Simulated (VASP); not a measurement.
# SnAs with r2SCAN + rVV10: from relaxation to properties, part 2 of 7

What structure and properties does r2SCAN + rVV10 give SnAs, and how near are they to the measured ones? Left out of this account: 1 further run (core levels: core levels are not valid at this level). The start is a cell from a database of measured crystal structures.

VASP 6.6.1, plane waves and PAW; the level of theory is named at each step.

So far: Set-up; First try.

The database entry behind the starting cell differs from later determinations by our own check (an axis about 0.7 % short against later determinations), so it need not match the best structure at ambient conditions.

### 3. Relaxing cell and atoms (r2SCAN + rVV10)

Level of this step: r2SCAN with rVV10; plane waves and PAW (Sn_d, As) (VASP).

The start need not lie at this functional's minimum. ISIF = 3 frees volume, shape and positions, and EDIFFG sets the threshold on forces and stress at which the search stops.

Contents of INCAR:

```
SYSTEM = SnAs
PREC = Accurate
ENCUT = 400
EDIFF = 1E-06
NELM = 100
ISMEAR = 0
SIGMA = 0.05
LREAL = .FALSE.
ALGO = Normal
METAGGA = R2SCAN
LUSE_VDW = .TRUE.
IVDW_NL = 2
BPARAM = 11.95
CPARAM = 0.0093
LASPH = .TRUE.
NBANDS = 15
LORBIT = 11
LWAVE = .FALSE.
LCHARG = .FALSE.
KPAR = 2
IBRION = 2
NSW = 60
ISIF = 3
EDIFFG = -0.01
```

Contents of POSCAR:

```
SnAs
1.0
    0.0000000000      2.8405000000      2.8405000000
    2.8405000000      0.0000000000      2.8405000000
    2.8405000000      2.8405000000      0.0000000000
Sn As
1 1
Direct
    0.0000000000      0.0000000000      0.0000000000
    0.5000000000      0.5000000000      0.5000000000
```

Contents of KPOINTS:

```
Automatic mesh
0
Gamma
6 6 6
0 0 0
```

Potentials, in the order of the species: Sn_d and As (PBE family, release 64).

The run is started by

```console
mpirun -np 2 vasp_std
```

Output:

```text
[banner, memory and clock lines left out]
running    2 mpi-ranks, on    1 nodes
 distrk:  each k-point on    1 cores,    2 groups
 distr:  one band on    1 cores,    1 groups

 POSCAR found type information on POSCAR SnAs
 POSCAR found :  2 types and       2 ions
 [... a notice as in an earlier step ...]

 [... a notice as in an earlier step ...]

 LDA part: xc-table for (None), standard interpolation
 POSCAR, INCAR and KPOINTS ok, starting setup
 FFT: planning ... GRIDC
 FFT: planning ... GRID_SOFT
 FFT: planning ... GRID
 WAVECAR not read
 entering main loop
       N       E                     dE             d eps       ncg     rms          rms(c)
Total rVV10 correction in eV:      0.4271053    21.5668747
Total rVV10 correction in eV:      0.4271053    21.5668747
DAV:   1     0.740952428007E+02    0.74095E+02   -0.82415E+03   487   0.138E+03
DAV:   2    -0.338000617343E+02   -0.10790E+03   -0.10475E+03   515   0.335E+02
DAV:   3    -0.417826351619E+02   -0.79826E+01   -0.79554E+01   627   0.841E+01
DAV:   4    -0.419593592668E+02   -0.17672E+00   -0.17669E+00   536   0.137E+01
DAV:   5    -0.419656674637E+02   -0.63082E-02   -0.63073E-02   679   0.237E+00    0.372E+00
Total rVV10 correction in eV:      0.4285136    21.5668741
Total rVV10 correction in eV:      0.4285136    21.5668741
DAV:   6    -0.390613285515E+02    0.29043E+01   -0.80360E-01   585   0.150E+01    0.216E+00
Total rVV10 correction in eV:      0.4320067    21.5668741
Total rVV10 correction in eV:      0.4320067    21.5668741
DAV:   7    -0.390590771189E+02    0.22514E-02   -0.79817E-02   557   0.180E+00    0.955E-01
Total rVV10 correction in eV:      0.4334055    21.5668741
Total rVV10 correction in eV:      0.4334055    21.5668741
DAV:   8    -0.390617186597E+02   -0.26415E-02   -0.52686E-03   557   0.739E-01    0.280E-01
Total rVV10 correction in eV:      0.4339458    21.5668741
Total rVV10 correction in eV:      0.4339458    21.5668741
DAV:   9    -0.390620484628E+02   -0.32980E-03   -0.60085E-04   557   0.208E-01    0.539E-02
Total rVV10 correction in eV:      0.4339620    21.5668741
Total rVV10 correction in eV:      0.4339620    21.5668741
DAV:  10    -0.390620571701E+02   -0.87073E-05   -0.10930E-04   606   0.123E-01    0.272E-02
Total rVV10 correction in eV:      0.4340217    21.5668741
Total rVV10 correction in eV:      0.4340217    21.5668741
DAV:  11    -0.390620608276E+02   -0.36575E-05   -0.94780E-06   606   0.354E-02    0.454E-03
Total rVV10 correction in eV:      0.4340400    21.5668741
Total rVV10 correction in eV:      0.4340400    21.5668741
DAV:  12    -0.390620615001E+02   -0.67252E-06   -0.17513E-06   387   0.224E-02
Total rVV10 correction in eV:      0.4340429    21.5668741
Total rVV10 correction in eV:      0.4340429    21.5668741
Total rVV10 correction in eV:      0.4340451    21.5668741
Total rVV10 correction in eV:      0.4340451    21.5668741
   1 F= -.39062062E+02 E0= -.39061459E+02  d E =-.390621E+02
 curvature:   0.00 expect dE= 0.000E+00 dE for cont linesearch  0.000E+00
 trial: gam= 0.00000 g(F)=  0.434E-62 g(S)=  0.180E-01 ort = 0.000E+00 (trialstep = 0.100E+01)
 search vector abs. value=  0.180E-01
 bond charge predicted
       N       E                     dE             d eps       ncg     rms          rms(c)
Total rVV10 correction in eV:      0.4336705    21.5668741
Total rVV10 correction in eV:      0.4336705    21.5668741
DAV:   1    -0.392474425151E+02   -0.18538E+00   -0.42617E+00   578   0.372E+01    0.239E+00
Total rVV10 correction in eV:      0.4379150    21.5668762
Total rVV10 correction in eV:      0.4379150    21.5668762
DAV:   2    -0.391043382911E+02    0.14310E+00   -0.23352E-01   599   0.853E+00    0.111E+00
Total rVV10 correction in eV:      0.4415020    21.5668762
Total rVV10 correction in eV:      0.4415020    21.5668762
DAV:   3    -0.390662711838E+02    0.38067E-01   -0.11055E-01   638   0.570E+00    0.169E-01
Total rVV10 correction in eV:      0.4418247    21.5668762
Total rVV10 correction in eV:      0.4418247    21.5668762
DAV:   4    -0.390650899230E+02    0.11813E-02   -0.50446E-03   593   0.831E-01    0.652E-02
Total rVV10 correction in eV:      0.4419654    21.5668762
Total rVV10 correction in eV:      0.4419654    21.5668762
DAV:   5    -0.390650062612E+02    0.83662E-04   -0.18299E-04   671   0.143E-01    0.537E-02
Total rVV10 correction in eV:      0.4421892    21.5668762
Total rVV10 correction in eV:      0.4421892    21.5668762
DAV:   6    -0.390649557985E+02    0.50463E-04   -0.14357E-04   726   0.134E-01    0.118E-02
Total rVV10 correction in eV:      0.4422586    21.5668762
Total rVV10 correction in eV:      0.4422586    21.5668762
DAV:   7    -0.390649369992E+02    0.18799E-04   -0.61423E-05   679   0.990E-02    0.953E-03
Total rVV10 correction in eV:      0.4422742    21.5668762
Total rVV10 correction in eV:      0.4422742    21.5668762
DAV:   8    -0.390649386206E+02   -0.16214E-05   -0.39130E-06   508   0.162E-02    0.395E-03
Total rVV10 correction in eV:      0.4422754    21.5668762
Total rVV10 correction in eV:      0.4422754    21.5668762
DAV:   9    -0.390649389784E+02   -0.35778E-06   -0.52562E-07   317   0.112E-02
Total rVV10 correction in eV:      0.4422735    21.5668762
Total rVV10 correction in eV:      0.4422735    21.5668762
Total rVV10 correction in eV:      0.4422743    21.5668762
Total rVV10 correction in eV:      0.4422743    21.5668762
   2 F= -.39064939E+02 E0= -.39064337E+02  d E =-.287748E-02
 trial-energy change:   -0.002877  1 .order   -0.003340   -0.017981    0.011301
 step:   0.5912(harm=  0.6141)  dis= 0.00000  next Energy=   -39.067281 (dE=-0.522E-02)
 bond charge predicted
       N       E                     dE             d eps       ncg     rms          rms(c)
Total rVV10 correction in eV:      0.4424408    21.5668762
Total rVV10 correction in eV:      0.4424408    21.5668762
DAV:   1    -0.390980966824E+02   -0.33158E-01   -0.67687E-01   578   0.139E+01    0.993E-01
Total rVV10 correction in eV:      0.4406618    21.5668756
Total rVV10 correction in eV:      0.4406618    21.5668756
DAV:   2    -0.390736191372E+02    0.24478E-01   -0.40243E-02   592   0.368E+00    0.453E-01
Total rVV10 correction in eV:      0.4392367    21.5668756
Total rVV10 correction in eV:      0.4392367    21.5668756
DAV:   3    -0.390674310837E+02    0.61881E-02   -0.16982E-02   615   0.230E+00    0.731E-02
Total rVV10 correction in eV:      0.4390772    21.5668756
Total rVV10 correction in eV:      0.4390772    21.5668756
DAV:   4    -0.390672764462E+02    0.15464E-03   -0.78935E-04   529   0.304E-01    0.280E-02
Total rVV10 correction in eV:      0.4390361    21.5668756
Total rVV10 correction in eV:      0.4390361    21.5668756
DAV:   5    -0.390672753626E+02    0.10836E-05   -0.28818E-05   619   0.494E-02    0.226E-02
Total rVV10 correction in eV:      0.4389598    21.5668756
Total rVV10 correction in eV:      0.4389598    21.5668756
DAV:   6    -0.390672797260E+02   -0.43634E-05   -0.21968E-05   711   0.470E-02    0.468E-03
Total rVV10 correction in eV:      0.4389275    21.5668756
Total rVV10 correction in eV:      0.4389275    21.5668756
DAV:   7    -0.390672814585E+02   -0.17325E-05   -0.83709E-06   593   0.341E-02    0.421E-03
Total rVV10 correction in eV:      0.4389189    21.5668756
Total rVV10 correction in eV:      0.4389189    21.5668756
DAV:   8    -0.390672803925E+02    0.10659E-05   -0.58950E-07   268   0.561E-03    0.143E-03
Total rVV10 correction in eV:      0.4389193    21.5668756
Total rVV10 correction in eV:      0.4389193    21.5668756
DAV:   9    -0.390672800737E+02    0.31887E-06   -0.11489E-07   261   0.400E-03
Total rVV10 correction in eV:      0.4389198    21.5668756
Total rVV10 correction in eV:      0.4389198    21.5668756
Total rVV10 correction in eV:      0.4389193    21.5668756
Total rVV10 correction in eV:      0.4389193    21.5668756
   3 F= -.39067280E+02 E0= -.39066678E+02  d E =-.521857E-02
 curvature:  -0.31 expect dE=-0.899E-07 dE for cont linesearch -0.899E-07
 trial: gam=-0.00403 g(F)=  0.729E-61 g(S)=  0.294E-06 ort = 0.727E-04 (trialstep = 0.918E+00)
 search vector abs. value=  0.105E-09
 reached required accuracy - stopping structural energy minimisation
```

Elapsed: 2.3 min, on 2 MPI ranks of AMD EPYC 7R43, shared host; peak memory 0.46 GiB; 4.6 min of CPU time.

Parts of OUTCAR (step 3):

```text
ion  position               nearest neighbor table
   1  0.000  0.000  0.000-   2 2.84   2 2.84   2 2.84   2 2.84   2 2.84   2 2.84
   2  0.500  0.500  0.500-   1 2.84   1 2.84   1 2.84   1 2.84   1 2.84   1 2.84

  LATTYP: Found a face centered cubic cell.
 ALAT       =     5.6810000000

 Subroutine GETGRP returns: Found 48 space group operations
 (whereof 48 operations were pure point group operations)

The static configuration has the point symmetry O_h .

 Found     16 irreducible k-points:

   k-points           NKPTS =     16   k-points in BZ     NKDIM =     16   number of bands    NBANDS=     15

   dimension x,y,z NGX =    28 NGY =   28 NGZ =   28
   dimension x,y,z NGXF=    56 NGYF=   56 NGZF=   56

   ENCUT  =  400.0 eV  29.40 Ry    5.42 a.u.   6.55  6.55  6.55*2*pi/ulx,y,z

   NELECT =      19.0000    total number of electrons

 k-points in reciprocal lattice and weights: Automatic mesh
   0.00000000  0.00000000  0.00000000       0.005
   0.16666667  0.00000000  0.00000000       0.037
   0.33333333  0.00000000  0.00000000       0.037
   0.50000000  0.00000000  0.00000000       0.019
   0.16666667  0.16666667  0.00000000       0.028
   0.33333333  0.16666667  0.00000000       0.111
   0.50000000  0.16666667  0.00000000       0.111
  -0.33333333  0.16666667  0.00000000       0.111
  -0.16666667  0.16666667  0.00000000       0.056
[...]
-0.33333333  0.33333333  0.16666667       0.111
  -0.33333333  0.50000000  0.16666667       0.056

 average (electrostatic) potential at core
       1-105.7103       2 -52.1747

 E-fermi :   6.7000

 k-point     1 :       0.0000    0.0000    0.0000
  band No.  band energies     occupation
    ...
      6      -6.8402      2.00000
      7       4.5364      2.00000
      8       5.6963      2.00000
      9       5.6963      2.00000
     10       5.6963      2.00000
     11      12.7924      0.00000
     12      12.7925      0.00000
     13      12.7925      0.00000
     14      13.3560      0.00000
     15      13.3560      0.00000

 k-point     2 :       0.1667    0.0000    0.0000
  band No.  band energies     occupation
    ...
      5     -15.2676      2.00000
      6      -6.4948      2.00000
      7       2.2594      2.00000
      8       5.7484      2.00000
      9       5.7484      2.00000
     10       7.3050      0.00000
     11      11.1520      0.00000
     12      11.1520      0.00000
     13      11.4182      0.00000
     14      13.5357      0.00000
    ...

 k-point     3 :       0.3333    0.0000    0.0000
  band No.  band energies     occupation
    ...
      5     -15.2559      2.00000
      6      -5.5343      2.00000
      7      -0.3881      2.00000
      8       5.9722      2.00000
      9       5.9722      2.00000
     10       8.0566      0.00000
     11       9.2645      0.00000
     12       9.2646      0.00000
     13      10.1379      0.00000
     14      15.0590      0.00000
    ...

  Total        0.0020147      0.0020147      0.0020147     -0.0000000      0.0000000     -0.0000000
  in kB        0.0689411      0.0689411      0.0689411     -0.0000000      0.0000000     -0.0000000
  external PRESSURE =       0.0689411 kB  Pullay stress =       0.0000000 kB

  energy-cutoff  :      400.00
  volume of cell :       46.82
      direct lattice vectors                 reciprocal lattice vectors
     0.000000000  2.860690551  2.860690551    -0.174782973  0.174782973  0.174782973
     2.860690551  0.000000000  2.860690551     0.174782973 -0.174782973  0.174782973
     2.860690551  2.860690551 -0.000000000     0.174782973  0.174782973 -0.174782973

 POSITION                                       TOTAL-FORCE (eV/Angst)
 -----------------------------------------------------------------------------------
      0.00000      0.00000      0.00000        -0.000000      0.000000      0.000000
      2.86069      2.86069      2.86069         0.000000     -0.000000     -0.000000
 -----------------------------------------------------------------------------------
    total drift:                               -0.000000      0.000000      0.000000

  FREE ENERGIE OF THE ION-ELECTRON SYSTEM (eV)
  ---------------------------------------------------
  free  energy   TOTEN  =       -39.0672800737 eV

  energy  without entropy=      -39.0660755344  energy(sigma->0) =      -39.06667780

 reached required accuracy - stopping structural energy minimisation

 total charge
# of ion       s       p       d       tot
------------------------------------------
    1        1.197   0.973  10.015  12.185
    2        1.251   1.491   0.036   2.778
--------------------------------------------------
tot          2.448   2.464  10.052  14.963

[... 3 further parts left out ...]
```

This run has no spin polarisation. Its electron count is odd, so without a moment it is a metal by construction. The k-mesh is coarse for a metal. The PAW data sets were made with PBE, which is usual practice but a small mismatch for other functionals. The run keeps the 48 symmetry operations of its start, so it cannot find a distortion of lower symmetry.

Relaxation path:

```
step  energy less that of the first step (eV)  largest force (eV/Å)  pressure (GPa)  volume (Å³)
   1                                   0.0000                0.0000            1.74        45.84
   2                                  -0.0029                0.0000           -1.06        47.51
   3                                  -0.0052                0.0000            0.01        46.82
```

```
conventional cell, symmetrised  before  after  change
                         a (Å)   5.681  5.721  +0.7 %
                         b (Å)   5.681  5.721  +0.7 %
                         c (Å)   5.681  5.721  +0.7 %
              volume (Å³/atom)   22.92  23.41  +2.1 %
```

The relaxed structure:

```cif
data_structure
_symmetry_space_group_name_H-M 'P 1'
_symmetry_Int_Tables_number 1
_cell_length_a 4.0456
_cell_length_b 4.0456
_cell_length_c 4.0456
_cell_angle_alpha 60.000
_cell_angle_beta 60.000
_cell_angle_gamma 60.000
_cell_volume 46.82
loop_
_atom_site_label
_atom_site_type_symbol
_atom_site_fract_x
_atom_site_fract_y
_atom_site_fract_z
_atom_site_occupancy
Sn1 Sn 0.00000 0.00000 0.00000 1
As2 As 0.50000 0.50000 0.50000 1
```

Numbers from this step:

```yaml
electrons: 19
bands: 15
irreducible_k_points: 16
symmetry_operations: 48
free_energy_toten: -39.07 eV
energy_at_zero_smearing: -39.07 eV
fermi_energy: 6.7 eV
pressure: 0.006894 GPa
metallic: yes
scf_cycles_over_all_ionic_steps: 30
```

It ends with forces that vanish by symmetry and a pressure of 0.01 GPa. The volume lies +2.1 % from that of the database's start.

(Continued in part 3 of 7.)

[Lines on the potential files, build, host, timing and source positions are cut from VASP's logs without a mark.]

[Logs are printed without paths, hosts, clocks, repeated set-up lines and the standing remarks that a program may print on its own settings, such as how far it seeks lower states.]

[Hosts, paths, dates, database ids (printed as entryN), source tags and the programs' standing remarks are cut or masked in the printed files.]

[A measured line is paired with the nearest computed mode of its activity, which favours agreement.]

[In band tables of VASP the shares of atoms and orbitals are scaled to a sum of 1 inside the atoms' spheres.]
